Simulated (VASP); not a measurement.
Calculation: PBE GGA + U (Dudarev), VASP's PBE PAW potentials (set 64) (plane waves; VASP).

Input for VASP

**POSCAR**
```
MoSi2
1.0
 -1.6286880000   1.5614430000   3.8075650000
  1.6286880000  -1.5614430000   3.8075650000
  1.6286880000   1.5614430000  -3.8075650000
Si Mo
2 1
Cart
 -0.0000000000  -0.0000000000   5.0640614500
 -0.0000000000   0.0000000000   2.5510685500
  0.0358865114   0.0000000000   0.0000000000
```

KPOINTS:
```
Automatic mesh
0
Gamma
12 12 12
0 0 0
```

**INCAR**
```
LDAUU=0 2.0
LWAVE=.False.
LDAUJ=0 0
SIGMA=0.1   ! width (eV)
LDAUPRINT=1
LREAL=.False.
NELM=100   ! most electronic steps
LMAXMIX=4
LASPH=.True.   ! aspherical one-centre terms
LDAU=.True.
LDAUTYPE=2   ! Dudarev
PREC=Accurate
LORBIT=10
GGA=PE   ! PBE
ISIF=2   ! forces and stress, cell fixed
LCHARG=.False.
EDIFF=1E-6
SYSTEM=MoSi2
ALGO=Normal   ! blocked Davidson
LDAUL=-1 2
ISMEAR=1   ! Methfessel-Paxton
ENCUT=400   ! plane-wave cut-off (eV)
```

POTCAR, in this order: Si Mo_sv (PBE.64 set). Program: vasp_std.

Output

**OUTCAR**
```
 ion  position               nearest neighbor table
   1  0.665  0.665  0.000-   2 2.51   3 2.55   3 2.56   3 2.56   2 2.60   2 2.60   2 2.60   2 2.60
                             3 2.61   3 2.61
   2  0.335  0.335  0.000-   1 2.51   3 2.55   3 2.56   3 2.56   1 2.60   1 2.60   1 2.60   1 2.60
                             3 2.61   3 2.61
   3  0.000  0.011  0.011-   1 2.55   2 2.55   2 2.56   1 2.56   1 2.56   2 2.56   1 2.61   2 2.61
                             1 2.61   2 2.61
  LATTYP: Found a body centered orthorhombic cell.
 ALAT       =     3.1228860000
 B/A-ratio  =     1.0430659332
 C/A-ratio  =     2.4384911905
 Subroutine PRICEL returns:
 Original cell was already a primitive cell.
 Subroutine GETGRP returns: Found  4 space group operations
The static configuration has the point symmetry C_2v.
The dynamic configuration has the point symmetry C_2v.
 Subroutine INISYM returns: Found  4 space group operations
 Subroutine IBZKPT returns following result:
 Found    280 irreducible k-points:

 Following reciprocal coordinates:
            Coordinates               Weight
  0.000000  0.000000  0.000000      1.000000
  0.083333  0.000000 -0.000000      4.000000
  0.166667  0.000000  0.000000      4.000000
...
```

File OSZICAR:
```
       N       E                     dE             d eps       ncg     rms          rms(c)
DAV:   1     0.998808118473E+02    0.99881E+02   -0.10049E+04  8512   0.115E+03
DAV:   2    -0.194896542382E+02   -0.11937E+03   -0.11777E+03 10493   0.299E+02
DAV:   3    -0.216367075101E+02   -0.21471E+01   -0.21284E+01 11062   0.370E+01
DAV:   4    -0.216469985919E+02   -0.10291E-01   -0.10290E-01  9870   0.292E+00
DAV:   5    -0.216470796223E+02   -0.81030E-04   -0.81028E-04 11123   0.234E-01    0.233E+01
DAV:   6    -0.208199724969E+02    0.82711E+00   -0.77594E+00  9905   0.195E+01    0.515E+00
DAV:   7    -0.207338167974E+02    0.86156E-01   -0.84353E-01  9513   0.648E+00    0.473E+00
DAV:   8    -0.207169609866E+02    0.16856E-01   -0.89515E-02 10395   0.237E+00    0.456E-01
DAV:   9    -0.207173923486E+02   -0.43136E-03   -0.17720E-03 10388   0.373E-01    0.251E-01
DAV:  10    -0.207175945131E+02   -0.20216E-03   -0.66659E-04 10528   0.238E-01    0.612E-02
DAV:  11    -0.207175856036E+02    0.89094E-05   -0.14473E-04 10122   0.978E-02    0.256E-02
DAV:  12    -0.207175848765E+02    0.72717E-06   -0.11543E-05 10031   0.254E-02    0.538E-03
DAV:  13    -0.207175842578E+02    0.61871E-06   -0.34178E-07  5040   0.591E-03
   1 F= -.20717584E+02 E0= -.20717529E+02  d E =-.164604E-03
```

OUTCAR:
```
------------------------ aborting loop because EDIFF is reached ----------------------------------------
  FORCE on cell =-STRESS in cart. coord.  units (eV):
  Direction    XX          YY          ZZ          XY          YZ          ZX
  --------------------------------------------------------------------------------------
  Total        0.7648549      3.7858350      5.2243989      0.0000000      0.0000000      0.0000000
  in kB       31.6386730    156.6033034    216.1103472      0.0000000      0.0000000      0.0000000
  external PRESSURE =     134.7841079 kB  Pullay stress =       0.0000000 kB
  volume of cell :       38.73
      direct lattice vectors                 reciprocal lattice vectors
    -1.628688000  1.561443000  3.807565000     0.000000000  0.320216620  0.131317522
     1.628688000 -1.561443000  3.807565000     0.306995569  0.000000000  0.131317522
     1.628688000  1.561443000 -3.807565000     0.306995569  0.320216620  0.000000000
 POSITION                                       TOTAL-FORCE (eV/Angst)
 -----------------------------------------------------------------------------------
      0.00000      0.00000      5.06406         0.201869      0.000000      0.046998
      0.00000      0.00000      2.55107         0.201869      0.000000     -0.046998
      0.03589      0.00000      0.00000        -0.403738      0.000000     -0.000000
 -----------------------------------------------------------------------------------
    total drift:                               -0.000136     -0.000000     -0.000000
  FREE ENERGIE OF THE ION-ELECTRON SYSTEM (eV)
  ---------------------------------------------------
  free  energy   TOTEN  =       -20.7175842578 eV

  energy  without entropy=      -20.7174196533  energy(sigma->0) =      -20.71752939

 total charge

# of ion       s       p       d       tot
------------------------------------------
    1        0.742   0.908   0.000   1.650
    2        0.742   0.908   0.000   1.650
    3        2.302   6.231   4.229  12.761
--------------------------------------------------
tot          3.785   8.046   4.229  16.060
```
(Selected blocks of OUTCAR.)

The compound is MoSi2 in a distorted form of the tetragonal MoSi2 type structure: the cell is strained to orthorhombic and the Mo atom is shifted off its symmetric site along x, so the forces and the unequal stresses are those of this distorted cell, not of the equilibrium crystal. The cell was not relaxed at this level. The run is one of a series of settings (LDAU = .TRUE., LDAUJ = 0 0, LDAUL = -1 2, LDAUTYPE = 2, LDAUU = 0 2.0 against the base run), some of them coarse on purpose.
